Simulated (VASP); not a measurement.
# Band edges against the vacuum: H-terminated Ge(111), part 2 of 3

Where do the bulk band edges lie against the vacuum outside H-terminated Ge(111)?

VASP 6.6.1, plane waves and PAW; the level of theory is named at each step.

So far. Step 3 (Relax the host again, on a new basis): The start already met the threshold, so nothing moved. Step 4 (Band edges of the bulk): The run ends at a pressure of -0.18 GPa.

## 5. Surface relaxation

This step: PBE; plane waves and PAW (Ge, H) (VASP 6.6.1).

System of this step: H-terminated Ge(111). The cell holds 22 atoms: 20 Ge and 2 H. Its edges and angles: a = 4.092 Å, b = 4.092 Å, c = 50.028 Å, α = 90.0°, β = 90.0°, γ = 60.0°. It derives from Ge. 20 layers of Ge at this functional's lattice, H on top and H below. Vacuum lies along c.

All atoms relax at the fixed cell.

File INCAR:

```
SYSTEM = Ge10H
PREC = Normal
ENCUT = 320
EDIFF = 1E-05
NELM = 120
ISMEAR = 0
SIGMA = 0.03
LREAL = Auto
ALGO = Fast
GGA = PE
NBANDS = 63
LORBIT = 11
LWAVE = .FALSE.
LCHARG = .FALSE.
KPAR = 4
LASPH = .TRUE.
IBRION = 2
NSW = 60
ISIF = 2
EDIFFG = -0.03
POTIM = 0.4
MAXMIX = 40
IDIPOL = 3
LDIPOL = .TRUE.
DIPOL = 0.5 0.5 0.5
```

File POSCAR:

```
Ge10H
1.0
    4.0923085305      0.0000000000      0.0000000000
    2.0461542652      3.5440431475      0.0000000000
    0.0000000000      0.0000000000     50.0275422898
Ge H
20 2
Direct
    0.6666666700      0.6666666700      0.1910947400
    0.0000000000      0.0000000000      0.2077923200
    0.0000000000      0.0000000000      0.2578850600
    0.3333333300      0.3333333300      0.2745826500
    0.3333333300      0.3333333300      0.3246753900
    0.6666666700      0.6666666700      0.3413729700
    0.6666666700      0.6666666700      0.3914657200
    0.0000000000      0.0000000000      0.4081633000
    0.0000000000      0.0000000000      0.4582560500
    0.3333333300      0.3333333300      0.4749536300
    0.3333333300      0.3333333300      0.5250463700
    0.6666666700      0.6666666700      0.5417439500
    0.6666666700      0.6666666700      0.5918367000
    0.0000000000      0.0000000000      0.6085342800
    0.0000000000      0.0000000000      0.6586270300
    0.3333333300      0.3333333300      0.6753246100
    0.3333333300      0.3333333300      0.7254173500
    0.6666666700      0.6666666700      0.7421149400
    0.6666666700      0.6666666700      0.7922076800
    0.0000000000      0.0000000000      0.8089052600
    0.6666666700      0.6666666700      0.1599119100
    0.0000000000      0.0000000000      0.8400880900
```

File KPOINTS:

```
Automatic mesh
0
Gamma
9 9 1
0 0 0
```

Potentials, in the order of the species: Ge and H (PBE family, release 64).

On the command line:

```sh
$ mpirun -np 4 vasp_std
```

What it wrote:

```text
[banner, memory and clock lines left out]
running    4 mpi-ranks, on    1 nodes
 distrk:  each k-point on    1 cores,    4 groups
 distr:  one band on    1 cores,    1 groups

 POSCAR found type information on POSCAR GeH
 POSCAR found :  2 types and      22 ions
 LDA part: xc-table for (Slater+PW92), standard interpolation
|                                                                             |
|           W    W    AA    RRRRR   N    N  II  N    N   GGGG   !!!           |
|           W    W   A  A   R    R  NN   N  II  NN   N  G    G  !!!           |
|           W    W  A    A  R    R  N N  N  II  N N  N  G       !!!           |
|           W WW W  AAAAAA  RRRRR   N  N N  II  N  N N  G  GGG   !            |
|           WW  WW  A    A  R   R   N   NN  II  N   NN  G    G                |
|           W    W  A    A  R    R  N    N  II  N    N   GGGG   !!!           |
|                                                                             |
|     One of the lattice vectors is very long (>50 A), but AMIN is rather     |
|     large. This can spoil convergence since charge sloshing might occur     |
|     along the long lattice vector. If problems with convergence are         |
|     observed, try to decrease AMIN to a smaller value (e.g. 0.01).          |
|     Note: This warning only applies if the self-consistency cycle is        |
|     used.                                                                   |
|                                                                             |

 POSCAR, INCAR and KPOINTS ok, starting setup
 FFT: planning ... GRIDC
 FFT: planning ... GRID_SOFT
 FFT: planning ... GRID
 WAVECAR not read
 entering main loop
       N       E                     dE             d eps       ncg     rms          rms(c)
DAV:   1     0.288516532623E+03    0.28852E+03   -0.21371E+04  1512   0.685E+02
DAV:   2    -0.642684883318E+02   -0.35279E+03   -0.33552E+03  1989   0.143E+02
DAV:   3    -0.961360608163E+02   -0.31868E+02   -0.31200E+02  1888   0.448E+01
DAV:   4    -0.971484629175E+02   -0.10124E+01   -0.10046E+01  2056   0.834E+00
DAV:   5    -0.971763064662E+02   -0.27844E-01   -0.27814E-01  1961   0.132E+00    0.978E+00
RMM:   6    -0.964126048897E+02    0.76370E+00   -0.38651E-01  1512   0.153E+00    0.588E+00
RMM:   7    -0.960451137304E+02    0.36749E+00   -0.10276E+00  1519   0.267E+00    0.659E-01
RMM:   8    -0.960428591175E+02    0.22546E-02   -0.78222E-02  1539   0.894E-01    0.464E-01
RMM:   9    -0.960345285264E+02    0.83306E-02   -0.28960E-02  1567   0.435E-01    0.174E-01
RMM:  10    -0.960336077690E+02    0.92076E-03   -0.63655E-03  1604   0.200E-01    0.936E-02
RMM:  11    -0.960335946496E+02    0.13119E-04   -0.20051E-03  1524   0.115E-01    0.330E-02
RMM:  12    -0.960336480699E+02   -0.53420E-04   -0.74531E-04  1584   0.647E-02    0.220E-02
RMM:  13    -0.960340038357E+02   -0.35577E-03   -0.31539E-04  1531   0.385E-02    0.124E-02
RMM:  14    -0.960342743783E+02   -0.27054E-03   -0.10742E-04  1357   0.221E-02    0.779E-03
RMM:  15    -0.960345737040E+02   -0.29933E-03   -0.83265E-05  1238   0.165E-02    0.347E-03
RMM:  16    -0.960346753172E+02   -0.10161E-03   -0.16955E-05  1102   0.857E-03    0.198E-03
RMM:  17    -0.960347389161E+02   -0.63599E-04   -0.76204E-06  1008   0.523E-03    0.143E-03
RMM:  18    -0.960347587451E+02   -0.19829E-04   -0.18134E-06   747   0.294E-03    0.682E-04
RMM:  19    -0.960347675285E+02   -0.87835E-05   -0.80022E-07   646   0.235E-03
   1 F= -.96034768E+02 E0= -.96034535E+02  d E =-.960348E+02
 curvature:   0.00 expect dE= 0.000E+00 dE for cont linesearch  0.000E+00
 trial: gam= 0.00000 g(F)=  0.202E-01 g(S)=  0.000E+00 ort = 0.000E+00 (trialstep = 0.100E+01)
 search vector abs. value=  0.202E-01
 bond charge predicted
       N       E                     dE             d eps       ncg     rms          rms(c)
DAV:   1    -0.960431964671E+02   -0.84377E-02   -0.19875E-01  1770   0.126E+00    0.171E-01
RMM:   2    -0.960438907907E+02   -0.69432E-03   -0.18799E-02  1512   0.375E-01    0.753E-02
RMM:   3    -0.960440318089E+02   -0.14102E-03   -0.34866E-03  1533   0.153E-01    0.439E-02
RMM:   4    -0.960445149702E+02   -0.48316E-03   -0.77856E-04  1566   0.685E-02    0.186E-02
RMM:   5    -0.960446439316E+02   -0.12896E-03   -0.23950E-04  1512   0.326E-02    0.699E-03
RMM:   6    -0.960447096895E+02   -0.65758E-04   -0.33328E-05  1177   0.139E-02    0.241E-03
RMM:   7    -0.960447567743E+02   -0.47085E-04   -0.87547E-06  1005   0.684E-03    0.171E-03
RMM:   8    -0.960447815289E+02   -0.24755E-04   -0.18055E-06   883   0.377E-03    0.782E-04
RMM:   9    -0.960448058338E+02   -0.24305E-04   -0.71263E-07   664   0.251E-03    0.496E-04
RMM:  10    -0.960448085984E+02   -0.27646E-05   -0.15338E-07   526   0.205E-03
   2 F= -.96044809E+02 E0= -.96044583E+02  d E =-.100411E-01
[... from here on, the cycles between the ionic steps are left out ...]
   3 F= -.96044833E+02 E0= -.96044607E+02  d E =-.100650E-01
   4 F= -.96046934E+02 E0= -.96046709E+02  d E =-.210177E-02
   5 F= -.96049031E+02 E0= -.96048807E+02  d E =-.419862E-02
   6 F= -.96049626E+02 E0= -.96049402E+02  d E =-.594493E-03
   7 F= -.96049656E+02 E0= -.96049432E+02  d E =-.625064E-03
   8 F= -.96050302E+02 E0= -.96050079E+02  d E =-.645760E-03
   9 F= -.96049827E+02 E0= -.96049606E+02  d E =-.170412E-03
  10 F= -.96050614E+02 E0= -.96050392E+02  d E =-.957498E-03
  11 F= -.96050956E+02 E0= -.96050734E+02  d E =-.342030E-03
  12 F= -.96051193E+02 E0= -.96050973E+02  d E =-.579643E-03
 curvature:  -3.38 expect dE=-0.128E-02 dE for cont linesearch -0.999E-05
 trial: gam= 0.22233 g(F)=  0.378E-03 g(S)=  0.000E+00 ort = 0.634E-04 (trialstep = 0.119E+01)
 search vector abs. value=  0.473E-03
 bond charge predicted
       N       E                     dE             d eps       ncg     rms          rms(c)
DAV:   1    -0.960514584005E+02   -0.26573E-03   -0.74702E-03  1699   0.277E-01    0.291E-02
RMM:   2    -0.960514537144E+02    0.46860E-05   -0.27606E-04  1503   0.462E-02    0.942E-03
RMM:   3    -0.960514748974E+02   -0.21183E-04   -0.34089E-05  1187   0.176E-02    0.485E-03
RMM:   4    -0.960514755503E+02   -0.65291E-06   -0.65190E-06   933   0.724E-03
  13 F= -.96051476E+02 E0= -.96051255E+02  d E =-.282218E-03
 trial-energy change:   -0.000282  1 .order   -0.000282   -0.000467   -0.000097
 step:   1.5049(harm=  1.5049)  dis= 0.00372  next Energy=   -96.051488 (dE=-0.295E-03)
 reached required accuracy - stopping structural energy minimisation
```

Wall time 7 min (4 MPI ranks of AMD EPYC 7R43, shared host); peak memory 1.5 GiB; 27 min of CPU time.

From OUTCAR (step 5):

```text
   k-points           NKPTS =     12   k-points in BZ     NKDIM =     12   number of bands    NBANDS=     63

   ENCUT  =  320.0 eV  23.52 Ry    4.85 a.u.   5.97  5.97 72.97*2*pi/ulx,y,z

   NELECT =      82.0000    total number of electrons

 dipolmoment           0.000000      0.000000      0.000000 electrons x Angstroem

 E-fermi :   0.7127

 k-point     1 :       0.0000    0.0000    0.0000
  band No.  band energies     occupation
    ...
     38       0.5912      2.00000
     39       0.6093      2.00000
     40       0.6093      2.00000
     41       0.7132      0.98205
     42       0.7132      0.98203
     43       0.7572      0.03592
     44       0.8212      0.00000
     45       0.8919      0.00000
     46       1.0001      0.00000
     47       1.1216      0.00000
    ...

  Total       -0.8279924     -0.8279924     -1.2483341      0.0000000      0.0000000     -0.0000000
  in kB       -1.8283544     -1.8283544     -2.7565437      0.0000000      0.0000000     -0.0000000
  external PRESSURE =      -2.1377508 kB  Pullay stress =       0.0000000 kB

 POSITION                                       TOTAL-FORCE (eV/Angst)
 -----------------------------------------------------------------------------------
      4.09231      2.36270      9.59972        -0.000000     -0.000000      0.024688
      0.00000      0.00000     10.39211        -0.000000      0.000000     -0.006672
      0.00000      0.00000     12.88840        -0.000000     -0.000000      0.007306
      2.04615      1.18135     13.72581         0.000000      0.000000      0.018842
      2.04615      1.18135     16.23378         0.000000     -0.000000      0.018170
      4.09231      2.36270     17.07460        -0.000000      0.000000     -0.001003
      4.09231      2.36270     19.58415         0.000000      0.000000     -0.007021
      0.00000      0.00000     20.42113         0.000000      0.000000     -0.005924
      0.00000      0.00000     22.92517        -0.000000      0.000000     -0.003343
      2.04615      1.18135     23.76180         0.000000      0.000000     -0.003775
      2.04615      1.18135     26.26575        -0.000000      0.000000      0.003775
      4.09231      2.36270     27.10238         0.000000     -0.000000      0.003343
      4.09231      2.36270     29.60641         0.000000     -0.000000      0.005924
      4.09231      0.00000     30.44340        -0.000000      0.000000      0.007021
      0.00000      0.00000     32.95294         0.000000     -0.000000      0.001003
      2.04615      1.18135     33.79377         0.000000      0.000000     -0.018170
      2.04615      1.18135     36.30174         0.000000     -0.000000     -0.018842
      4.09231      2.36270     37.13914         0.000000      0.000000     -0.007306
      4.09231      2.36270     39.63543         0.000000     -0.000000      0.006672
      0.00000      0.00000     40.42782         0.000000      0.000000     -0.024688
      4.09231      2.36270      8.02790         0.000000      0.000000      0.000596
      0.00000      0.00000     41.99964         0.000000      0.000000     -0.000596
 -----------------------------------------------------------------------------------
    total drift:                               -0.000003     -0.000002     -0.000006

  FREE ENERGIE OF THE ION-ELECTRON SYSTEM (eV)
  ---------------------------------------------------
  free  energy   TOTEN  =       -96.0514755503 eV

  energy  without entropy=      -96.0510345926  energy(sigma->0) =      -96.05125507

 vacuum level on the upper side and lower side of the slab         4.887         4.887

[... 1 part as in an earlier step ...]

[... 15 further parts left out ...]
```

CONTCAR:

```
Ge10H
   1.00000000000000
     4.0923085305000004    0.0000000000000000    0.0000000000000000
     2.0461542652000002    3.5440431475000000    0.0000000000000000
     0.0000000000000000    0.0000000000000000   50.0275422898000031
  Ge              H
    20     2
Direct
     0.6666666699999979    0.6666666699999979    0.1918887819063262
     0.0000000000000000    0.0000000000000000    0.2077278234128852
     0.0000000000000000    0.0000000000000000    0.2576261841470917
     0.3333333300000021    0.3333333300000021    0.2743650128499359
     0.3333333300000021    0.3333333300000021    0.3244967646750263
     0.6666666699999979    0.6666666699999979    0.3413040876015057
     0.6666666699999979    0.6666666699999979    0.3914672684059888
     0.0000000000000000    0.0000000000000000    0.4081977302472307
     0.0000000000000000    0.0000000000000000    0.4582508991223307
     0.3333333300000021    0.3333333300000021    0.4749742916366141
     0.3333333300000021    0.3333333300000021    0.5250257083633860
     0.6666666699999979    0.6666666699999979    0.5417491008776693
     0.6666666699999979    0.6666666699999979    0.5918022697527693
     1.0000000000000000    0.0000000000000000    0.6085327315940113
     0.0000000000000000    0.0000000000000000    0.6586959123984943
     0.3333333300000021    0.3333333300000021    0.6755032353249737
     0.3333333300000021    0.3333333300000021    0.7256349871500641
     0.6666666699999979    0.6666666699999979    0.7423738158529082
     0.6666666699999979    0.6666666699999979    0.7922721765871148
     0.0000000000000000    0.0000000000000000    0.8081112180936736
     0.6666666699999979    0.6666666699999979    0.1604696538086456
     0.0000000000000000    0.0000000000000000    0.8395303461913542
```

The run keeps the 12 symmetry operations of its start, so it cannot find a distortion of lower symmetry.

Step by step:

| step | energy less that of the first step (eV) | largest force (eV/Å) |
| --- | --- | --- |
| 1 | 0.0000 | 0.4393 |
| 2 | -0.0100 | 0.1617 |
| 3 | -0.0101 | 0.1478 |
| 4 | -0.0122 | 0.1171 |
| 5 | -0.0143 | 0.0565 |
| 6 | -0.0149 | 0.0468 |
| 7 | -0.0149 | 0.0610 |
| 8 | -0.0155 | 0.0553 |
| 9 | -0.0151 | 0.1196 |
| 10 | -0.0158 | 0.0579 |
| 11 | -0.0162 | 0.0516 |
| 12 | -0.0164 | 0.0453 |
| 13 | -0.0167 | 0.0247 |

The atoms that moved most (Å):

| atom | dx | dy | dz | length |
| --- | --- | --- | --- | --- |
| Ge1 | 0.000 | 0.000 | 0.040 | 0.040 |
| Ge20 | 0.000 | 0.000 | -0.040 | 0.040 |
| H21 | 0.000 | 0.000 | 0.028 | 0.028 |
| H22 | 0.000 | 0.000 | -0.028 | 0.028 |
| Ge3 | 0.000 | 0.000 | -0.013 | 0.013 |
| Ge18 | 0.000 | 0.000 | 0.013 | 0.013 |
| Ge17 | 0.000 | 0.000 | 0.011 | 0.011 |
| Ge4 | 0.000 | 0.000 | -0.011 | 0.011 |

The relaxed structure:

```xyz
22
Lattice="4.0923 0.0000 0.0000 2.0462 3.5440 0.0000 0.0000 0.0000 50.0275" Properties=species:S:1:pos:R:3
Ge    4.0923    2.3627    9.5997
Ge    0.0000    0.0000   10.3921
Ge    0.0000    0.0000   12.8884
Ge    2.0462    1.1813   13.7258
Ge    2.0462    1.1813   16.2338
Ge    4.0923    2.3627   17.0746
Ge    4.0923    2.3627   19.5841
Ge    0.0000    0.0000   20.4211
Ge    0.0000    0.0000   22.9252
Ge    2.0462    1.1813   23.7618
Ge    2.0462    1.1813   26.2657
Ge    4.0923    2.3627   27.1024
Ge    4.0923    2.3627   29.6064
Ge    0.0000    0.0000   30.4434
Ge    0.0000    0.0000   32.9529
Ge    2.0462    1.1813   33.7938
Ge    2.0462    1.1813   36.3017
Ge    4.0923    2.3627   37.1391
Ge    4.0923    2.3627   39.6354
Ge    0.0000    0.0000   40.4278
H     4.0923    2.3627    8.0279
H     0.0000    0.0000   41.9996
```

This step gave:

```
electronic cycles       : 71
electrons               : 82
free energy (TOTEN)     : -96.0515 eV
energy at zero smearing : -96.0513 eV
Fermi energy            : 0.7127 eV
dipole moment           : 0, 0, 0 e·Å
```

The run ended after 13 ionic steps, 0.017 eV below its first step, once the forces on the free atoms met EDIFFG = -0.03.

(Part 2 of 3 ends here.)

[Lines on the potential files, build, host, timing and source positions are cut from VASP's logs without a mark.]

[Logs are printed without paths, hosts, clocks, repeated set-up lines and the standing remarks that a program may print on its own settings, such as how far it seeks lower states.]

[Hosts, paths, dates, database ids (printed as entryN), source tags and the programs' standing remarks are cut or masked in the printed files.]

[Runs that stopped without an error message from VASP are left out.]

[In band tables of VASP the shares of atoms and orbitals are scaled to a sum of 1 inside the atoms' spheres.]
